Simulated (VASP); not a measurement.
Energy against volume of TaC (rock salt). Computed with PBE GGA with D3 dispersion (Becke-Johnson damping), VASP's PBE PAW potentials (set 64) (plane waves; VASP). Run with 520 eV cut-off, 14×14×14 Γ-centred mesh, first-order Methfessel-Paxton smearing of 0.10 eV, potentials Ta_pv C.

| V (Å³/atom) | E (eV/atom) |
|---|---|
| 10.667 | -11.54435 |
| 10.997 | -11.55564 |
| 11.327 | -11.54589 |
| 11.657 | -11.51818 |

### Question
Fit these four points and predict the energy of the run at 10.338 Å³/atom.

### Answer
A cubic in V^(−2/3), the third-order Birch-Murnaghan form, passes through the four points with V0 = 11.00 Å³/atom and B0 = 339 GPa, and gives -11.5085 eV/atom there. The run gave -11.5085 eV/atom, -0.0 meV/atom from the fit; all five points give B0 = 339 GPa.

The compound is TaC in the rock salt structure. It was relaxed first.
